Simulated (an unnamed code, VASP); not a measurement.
**Cross-check of InP between VASP and the unnamed code**

One calculation is typed for both programs; each brings its own data sets. How far apart do they land? The cell is generated by rule, not measured, and may not be a known phase. Of the first pair: The structure shown is the start of the unnamed-code relaxation below; VASP solves that cell, so the two are compared at the walk's first step.

Main program and level: unnamed code; plane waves, with VASP 6.6.1 beside it; r2SCAN.

## Step 1: Set-up

The structure is trigonal, space group R3m (No. 160). Conventional cell: a = 4.133 Å, b = 4.133 Å, c = 10.463 Å, α = 90.00°, β = 90.00°, γ = 120.00°. Nearest to In lie 4 P at 2.54 to 2.62 Å. Nearest to P lie 4 In at 2.54 to 2.62 Å. Farther neighbours are not listed.

## Step 2: unnamed code: relaxation, r2SCAN

The unnamed code runs on its default PAW (the set named soft_2) files.

The two programs are compared at the cell with which this relaxation starts, whose forces are those of its first step.

The input, input.yaml:

```yaml
crystal:
  lattice:
    - [4.133, 0.0, 0.0]
    - [-2.0665, 3.5792829938, 0.0]
    - [0.0, 0.0, 10.4625200074]
  atoms:
    - { symbol: In, position: [0.0, 0.0, 0.0] }
    - { symbol: P, position: [0.0, 0.0, 0.25] }
    - { symbol: In, position: [0.3333333333, 0.6666666667, 0.3333333333] }
    - { symbol: P, position: [0.3333333333, 0.6666666667, 0.5833333333] }
    - { symbol: In, position: [0.6666666667, 0.3333333333, 0.6666666667] }
    - { symbol: P, position: [0.6666666667, 0.3333333333, 0.9166666667] }
kpoints:
  mp_grid: { grid: [6, 6, 4] }
scf:
  occupations: { method: fixed }
  max_iter: 120
hamiltonian:
  xc: r2scan
output: {}
relax:
  f_tol: 0.01
  max_steps: 40
  cell: { fix: [a, b, angles] }
```

The run is started by

```bash
$ dft run input.yaml --threads 4 --pin off --max-ram 10240MiB --backend cpu --events-out ev --progress --plain --runs-dir out
```

Numbers of over 12 decimals in the logs are rounded to 6 here.

The log of the run:

```text
Engine: dft, aarch64-unknown-linux-gnu
Pseudopotentials: kind: paw
Pseudopotential: In, paw, valence charge 13, recommended cutoff 500 eV (meta_gga), In.paw
Pseudopotential: P, paw, valence charge 5, recommended cutoff 500 eV (meta_gga), P.paw
Functional definition: r2SCAN
  parameter k0 = 0.174
  parameter k1 = 0.065
  parameter a1 = 4.9479
  exchange = r2scan_x(k0 = k0, k1 = k1, a1 = a1)
  correlation = r2scan_c
Crystal: 6 atoms, lattice volume = 154.774 Å³
Basis set: ecut = 500 eV, 3921 PW (Γ), exchange–correlation on 128×128×320 points (64 copies of the dense FFT grid, shifted against one another)
Bands: 33, of which v1, the nominal top of the filled ones, is band 27 counted from 1 (26 counted from 0)
Symmetry: 18 space group operations
Space group: R3m (ITA 160), of the structure as read, at distance tolerance 5.4e-5 Å
k-points: 24 of 144 (time reversal used)
Non-local potential: In, projectors of the file, l = 0: 2, l = 1: 2, l = 2: 2, l = 3: 2
Non-local potential: P, projectors of the file, l = 0: 2, l = 1: 2, l = 2: 2
PAW form: soft (Blöchl's): semilocal exchange-correlation on the pseudo side does not see the compensation charge
PAW frozen core: In, regenerated for the run's functional (the file was generated under x = pbe(κ = 0.804, μ = 0.219515), c = pbe(β = 0.066725))
PAW frozen core: P, regenerated for the run's functional (the file was generated under x = pbe(κ = 0.804, μ = 0.219515), c = pbe(β = 0.066725))
PAW one-centre angular grid: In, 590 points (default); XC on 289 of its mesh's 2783 points in the sphere
PAW one-centre angular grid: P, 302 points (default); XC on 160 Gauss nodes
Initial density: superposition of atomic densities (neutral atoms: chi_scale 0, normalization atom), corrected by the library's trained network
Initial wavefunctions: pseudopotential atomic-orbital guess
Functional: x = r2scan, c = r2scan; τ floored in thin density (d = 2e-4 eV/Å³)
SCF iter   1: F=—  HF=-19115.132839 eV  |F-HF|=—  |Δ(HF+E_count)|=         —  Δρ=6.58e-3  dr2=5.11e-2  dr2_τ=3.13e-2  ethr=1.77e-3  ⟨swp⟩=5.3  Hψ=3256  notcnv=0  defer=76
preconditioner: auto → Resta (q_TF=auto, 2.289 Å⁻¹)  ε∞=3.5  [insulator: Δε(μ)=0.907 eV  Ē_g=13.971 eV  n_scr=36 (ndim 8)  ℏωp=21.9 eV  f_vac=0.024  ε∞_Penn≈3.5]
SCF iter   2: F=—  HF=-19115.154408 eV  |F-HF|=—  |Δ(HF+E_count)|=   2.16e-2  Δρ=2.54e-3  dr2=6.40e-3  dr2_τ=2.76e-4  ethr=9.47e-5  ⟨swp⟩=3.2  Hψ=1732  notcnv=0  defer=89
SCF iter   3: F=—  HF=-19115.154825 eV  |F-HF|=—  |Δ(HF+E_count)|=   4.17e-4  Δρ=8.54e-4  dr2=9.59e-4  dr2_τ=2.48e-5  ethr=1.18e-5  ⟨swp⟩=3.1  Hψ=1386  notcnv=0  defer=65
automatic band count: iteration 3 solves 32 bands in place of 33: the levels show a gap, and the empty bands left out lie too high to hold charge; the band table lists the bands solved (type scf.n_extra_bands for more)
SCF iter   4: F=—  HF=-19115.155038 eV  |F-HF|=—  |Δ(HF+E_count)|=   2.13e-4  Δρ=9.09e-5  dr2=1.99e-5  dr2_τ=4.21e-7  ethr=1.78e-6  ⟨swp⟩=2.9  Hψ=1210  notcnv=0  defer=65
SCF iter   5: F=—  HF=-19115.155116 eV  |F-HF|=—  |Δ(HF+E_count)|=   7.72e-5  Δρ=2.36e-5  dr2=7.87e-7  dr2_τ=5.26e-8  ethr=3.69e-8  ⟨swp⟩=2.0  Hψ=1379  notcnv=0  defer=61
SCF iter   6: F=-19115.155116 eV  HF=-19115.155116 eV  |F-HF|=2.81e-8  |Δ(HF+E_count)|=   4.12e-8  Δρ=6.31e-6  dr2=6.76e-8  dr2_τ=4.74e-9  ethr=1.85e-10  ⟨swp⟩=5.6  Hψ=3052  notcnv=0
SCF 1 converged in 6 iterations: F = -19115.155116 eV  dr2 = 6.76e-8
  greatest PAW one-centre occupation: 0.981 electrons in one spin orbital (limit 2), on the In atom at site 4 (counted from 0), in its partial waves of l = 2
relax step   1: F+E_penalty+E_count = -19115.15511573 eV  Δ(F+E_penalty+E_count) = +0.000e0 eV  max|allowed force component| = 2.561e-1 eV/Å  Δτ_max = 0.0000 Å  P = +0.035 GPa  Ω = 154.774 Å³  fix = [a, b, alpha, beta, gamma]  reactions: a +1.499, b +1.499 GPa  (6 SCF iters, dr2 threshold 1.00e-7 eV, accepted)
[...]
relax step   2: F+E_penalty+E_count = -19115.18307835 eV  Δ(F+E_penalty+E_count) = -2.796e-2 eV  max|allowed force component| = 4.794e-2 eV/Å  Δτ_max = 0.0085 Å  P = +1.625 GPa  Ω = 151.123 Å³  energy of the carried Pulay correction = +3.412e-4 eV  fix = [a, b, alpha, beta, gamma]  reactions: a +1.839, b +1.839 GPa  (6 SCF iters, dr2 threshold 6.00e-7 eV, accepted)
[...]
relax step   3: F+E_penalty+E_count = -19115.18689461 eV  Δ(F+E_penalty+E_count) = -3.816e-3 eV  max|allowed force component| = 5.674e-3 eV/Å  Δτ_max = 0.0014 Å  P = +1.010 GPa  Ω = 152.382 Å³  energy of the carried Pulay correction = +2.226e-4 eV  fix = [a, b, alpha, beta, gamma]  reactions: a +1.584, b +1.584 GPa  (5 SCF iters, dr2 threshold 6.00e-7 eV, accepted)
[...]
relax step   4: F+E_penalty+E_count = -19115.18696214 eV  Δ(F+E_penalty+E_count) = -6.753e-5 eV  max|allowed force component| = 3.831e-4 eV/Å  Δτ_max = 0.0001 Å  P = +1.071 GPa  Ω = 152.252 Å³  energy of the carried Pulay correction = +2.348e-4 eV  fix = [a, b, alpha, beta, gamma]  reactions: a +1.609, b +1.609 GPa  (4 SCF iters, dr2 threshold 4.76e-8 eV, accepted)
[...]
relax step   5: F+E_penalty+E_count = -19115.18674901 eV  Δ(F+E_penalty+E_count) = +2.131e-4 eV  max|allowed force component| = 3.860e-4 eV/Å  Δτ_max = 0.0000 Å  P = +1.070 GPa  Ω = 152.252 Å³  fix = [a, b, alpha, beta, gamma]  reactions: a +1.608, b +1.608 GPa  stress off target by 6.55e-3 GPa on what of the cell is left free  SCF on the basis re-selected at this cell (its energy is not comparable with the rows above)  (4 SCF iters)
basis re-selected at this cell: Δ(F+E_penalty+E_count) = +2.131e-4 eV, ΔP = -0.001 GPa vs the last step (what re-selecting the basis moved, of the pressure what is left beyond the Pulay correction that the steps carried, after the strain that the cell walked since its last selection, with what the two solves' SCF thresholds leave and, on support functions, any second-order correction that the steps lacked; it is no m [...]
SCF converged after 4 iterations
Free energy (F): -19115.186749 eV
Harris-Foulkes:  -19115.186749 eV  (|F-HF|=1.82e-11)
Internal energy: -19115.186749 eV  (E = F + TS)
E sigma→0 (E₀):  -19115.186749 eV
Fermi energy:    6.753642 eV
--- Per-component energies (eV) ---
  E_band       = -189.568574
  E_kinetic    = 939.538957
  E_local      = -4214.081271  (includes V_loc(G=0)·N_el)
  E_nonlocal   = 1204.717904
  E_hartree    = 1665.292148
  E_xc         = -776.968606
  E_vxc        = -513.658341  (∫ρ·V_xc dr)
  E_paw        = -14284.213768  (= ΣΔE_a)
  E_vpaw       = -967.326582  (= ΣTr[D̂ρ^β])
  E_aug_tail   = 0.000025  (compensation charges beyond the density's cutoff)
  E_vtau       = 30.656623  (kinetic-family band-sum trace: ∫τ·v_τ [+ j·A + Jᵃ·Aᵃ] dr)
  E_ewald      = -3652.096249
  E_core_change = 2.624111  (= ΣΔE_core)
  E_smearing   = -0.000000  (= −TS)
  E_closure    = 0.000000  (closes the sum)
  Σ components = -19115.186749   (vs F -19115.186749, Δ=0.00e0)
--- Forces (eV/Å), atoms counted from 1 ---
  atom   1  In     0.00000000    -0.00000000     0.00038580
  atom   2  P     -0.00000000     0.00000000    -0.00038629
  atom   3  In     0.00000000    -0.00000000     0.00038580
  atom   4  P     -0.00000000     0.00000000    -0.00038629
  atom   5  In     0.00000000    -0.00000000     0.00038580
  atom   6  P     -0.00000000     0.00000000    -0.00038629
  max |Σ_I F_I| component: 1.44e-6 eV/Å
--- Stress (GPa, compression-positive) ---
        1.608491      -0.000000      -0.000000
       -0.000000       1.608491      -0.000000
       -0.000000       0.000000      -0.006546
  P = ⅓ Tr σ = 1.0701 GPa (10.701 kbar)
--- Relaxed structure (4 steps of the walk, 4 accepted, 1 SCFs on fresh bases) ---
  F+E_penalty+E_count = -19115.18674901 eV   max|allowed force component| = 3.860e-4 eV/Å   (the final SCF, on the basis selected at the relaxed cell)
  cell:  # Å, volume = 152.2521 Å³
    - [4.133000, 0, 0]
    - [-2.066500, 3.579283, 0]
    - [0, 0, 10.292046]
  atoms:
    - { symbol: In, position: [3.0109881404935833e-19, 0, 0.000927809] }
    - { symbol: P, position: [-3.010988140493584e-19, 0, 0.249072] }
    - { symbol: In, position: [0.333333, 0.666667, 0.334261] }
    - { symbol: P, position: [0.333333, 0.666667, 0.582406] }
    - { symbol: In, position: [0.666667, 0.333333, 0.667594] }
    - { symbol: P, position: [0.666667, 0.333333, 0.915739] }
```

It took 19 s on 4 threads of Arm Neoverse V2, shared host; peak memory 0.74 GiB.

The column dr2 measures how far the density is from self-consistency, as an energy; F and HF (Harris–Foulkes) agree once it is small.

## Step 3: VASP: single point, r2SCAN, start cell, pair 1

The same cell, functional and mesh now go to VASP, with its own data sets.

Lines of VASP's logs that name or quote its potential files are left out.

The input, INCAR:

```
SYSTEM = InP
PREC = Accurate
ENCUT = 440
EDIFF = 1E-06
NELM = 120
ISMEAR = 0
SIGMA = 0.01
LREAL = .FALSE.
ALGO = Normal
METAGGA = R2SCAN
LASPH = .TRUE.
NBANDS = 33
LORBIT = 11
LWAVE = .FALSE.
LCHARG = .FALSE.
ISIF = 2
GGA_COMPAT = .FALSE.
EFERMI = MIDGAP
LMIXTAU = .TRUE.
KPAR = 2
```

The input, POSCAR:

```
InP
1.0
    4.1330000000      0.0000000000      0.0000000000
   -2.0665000000      3.5792830000      0.0000000000
    0.0000000000      0.0000000000     10.4625200000
In P
3 3
Direct
    1.0000000000      0.0000000000      0.0000000000
    0.3333333333      0.6666666667      0.3333333333
    0.6666666667      0.3333333333      0.6666666667
    1.0000000000      0.0000000000      0.2500000000
    0.3333333333      0.6666666667      0.5833333333
    0.6666666667      0.3333333333      0.9166666667
```

The input, KPOINTS:

```
Automatic mesh
0
Gamma
6 6 4
0 0 0
```

PAW data sets: In_d and P (PBE family, release 64).

The run is started by

```bash
$ mpirun -np 2 vasp_std
```

The log of the run:

```text
[banner, memory and clock lines left out]
running    2 mpi-ranks, on    1 nodes
 distrk:  each k-point on    1 cores,    2 groups
 distr:  one band on    1 cores,    1 groups

 POSCAR found type information on POSCAR InP
 POSCAR found :  2 types and       6 ions
|                                                                             |
|               ----> ADVICE to this user running VASP <----                  |
|                                                                             |
|     You enforced a specific xc type in the INCAR file but a different       |
|     [... a line on the potential file left out ...]
|     I HOPE YOU KNOW WHAT YOU ARE DOING!                                     |
|                                                                             |

 LDA part: xc-table for (None), standard interpolation
 POSCAR, INCAR and KPOINTS ok, starting setup
 FFT: planning ... GRIDC
 FFT: planning ... GRID_SOFT
 FFT: planning ... GRID
 WAVECAR not read
 entering main loop
       N       E                     dE             d eps       ncg     rms          rms(c)
DAV:   1     0.396355419262E+03    0.39636E+03   -0.23162E+04  1584   0.169E+03
DAV:   2    -0.527407316892E+02   -0.44910E+03   -0.44156E+03  1609   0.427E+02
DAV:   3    -0.105173222067E+03   -0.52432E+02   -0.51571E+02  2008   0.171E+02
DAV:   4    -0.107524184201E+03   -0.23510E+01   -0.23443E+01  1950   0.377E+01
DAV:   5    -0.107657412516E+03   -0.13323E+00   -0.13321E+00  2712   0.759E+00    0.128E+01
DAV:   6    -0.101676409585E+03    0.59810E+01   -0.58127E+00  2098   0.409E+01    0.684E+00
DAV:   7    -0.960164937818E+02    0.56599E+01   -0.15147E+00  1622   0.999E+00    0.297E+00
DAV:   8    -0.978086710858E+02   -0.17922E+01   -0.14711E+00  1618   0.100E+01    0.185E+00
DAV:   9    -0.968006749184E+02    0.10080E+01   -0.34615E-01  1638   0.524E+00    0.662E-01
DAV:  10    -0.966145082029E+02    0.18617E+00   -0.18400E-01  1838   0.339E+00    0.501E-01
DAV:  11    -0.967859196519E+02   -0.17141E+00   -0.67186E-02  1619   0.219E+00    0.312E-01
DAV:  12    -0.968147257431E+02   -0.28806E-01   -0.28959E-02  1829   0.113E+00    0.445E-01
DAV:  13    -0.968135643955E+02    0.11613E-02   -0.90862E-03  1702   0.708E-01    0.403E-01
DAV:  14    -0.968139349162E+02   -0.37052E-03   -0.44224E-03  2133   0.510E-01    0.971E-02
[...]
DAV:  20    -0.968308606186E+02    0.10665E-05   -0.11411E-04  2419   0.642E-02    0.950E-02
DAV:  21    -0.968308558798E+02    0.47388E-05   -0.21921E-05  2151   0.353E-02    0.901E-02
DAV:  22    -0.968308539680E+02    0.19117E-05   -0.62709E-07  1402   0.652E-03    0.922E-02
DAV:  23    -0.968308575263E+02   -0.35583E-05   -0.27781E-07   881   0.456E-03    0.818E-02
DAV:  24    -0.968308624969E+02   -0.49706E-05   -0.42647E-06  1280   0.154E-02    0.200E-02
DAV:  25    -0.968308662607E+02   -0.37638E-05   -0.11484E-06   851   0.155E-02    0.361E-03
DAV:  26    -0.968308681060E+02   -0.18454E-05   -0.12011E-06   980   0.841E-03    0.274E-03
DAV:  27    -0.968308689164E+02   -0.81036E-06   -0.63040E-07   932   0.700E-03
   1 F= -.96830869E+02 E0= -.96830869E+02  d E =0.000000E+00
```

[end of part 1 of 2]

[Lines on the potential files, build, host, timing and source positions are cut from VASP's logs without a mark.]

[Logs are printed without paths, hosts, clocks, repeated set-up lines and the standing remarks that a program may print on its own settings, such as how far it seeks lower states.]

[Hosts, paths, dates, database ids (printed as entryN), source tags and the programs' standing remarks are cut or masked in the printed files.]

[VASP runs that did not converge can be left out without a line of their own.]
